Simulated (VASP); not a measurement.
**A VASP 6.6.1 single-point calculation on BP**

INCAR

```
LCHARG = .FALSE.
NBANDS = 11
NELM = 100
MAGMOM = 1
METAGGA = R2SCAN
NSW = 0
EDIFF = 1E-7
ALGO = Normal
LASPH = .TRUE.
ENCUT = 520
PREC = Accurate
ISIF = 2
LWAVE = .FALSE.
ISPIN = 2
ISMEAR = 0
IBRION = -1
LREAL = .FALSE.
SIGMA = 0.01
```

KPOINTS

```
KPOINTS created by Atomic Simulation Environment
0
Gamma
10 10 10
0 0 0
```

POSCAR

```
B  P
 1.0000000000000000
     0.0000000000000000    2.1775830422000002    2.1775830422000002
     2.1775830422000002    0.0000000000000000    2.1775830422000002
     2.1775830422000002    2.1775830422000002    0.0000000000000000
 B   P
   1   1
Cartesian
  0.0000000000000000  0.0000000000000000  0.0000000000000000
  1.0887915211000003  1.0887915211000003  1.0887915211000003
```

The recommended PBE PAW datasets give the neutral cell 8 valence electrons.

Command

```
mpirun -np 1 vasp_std
```

Standard output (part)

```
POSCAR found type information on POSCAR B P
 POSCAR found :  2 types and       2 ions
|     EEEEEEE  RRRRRR   RRRRRR   OOOOOOO  RRRRRR      ###     ###     ###     |
|     E        R     R  R     R  O     O  R     R     ###     ###     ###     |
|     E        R     R  R     R  O     O  R     R     ###     ###     ###     |
|     EEEEE    RRRRRR   RRRRRR   O     O  RRRRRR       #       #       #      |
|     E        R    R   R    R   O     O  R    R      ###     ###     ###     |
|     EEEEEEE  R     R  R     R  OOOOOOO  R     R     ###     ###     ###     |
|     ERROR: You have set 1 value(s) for MAGMOM; however for                  |
|     spin-polarized calculations (ISPIN=2), MAGMOM has to be a list of       |
|     NIONS values. NIONS=2 in your calculation.                              |
|       ---->  I REFUSE TO CONTINUE WITH THIS SICK JOB ... BYE!!! <----       |
```

VASP stopped before the first electronic step.

Q: Find the fault in these files.

A: Too few starting moments. VASP stopped before the first electronic step.

Run time: the VASP run behind this (2 atoms in its input) lasted 0.8 s of wall time on one MPI rank of Intel Xeon Platinum 8488C. The host was shared, so the time is rough.
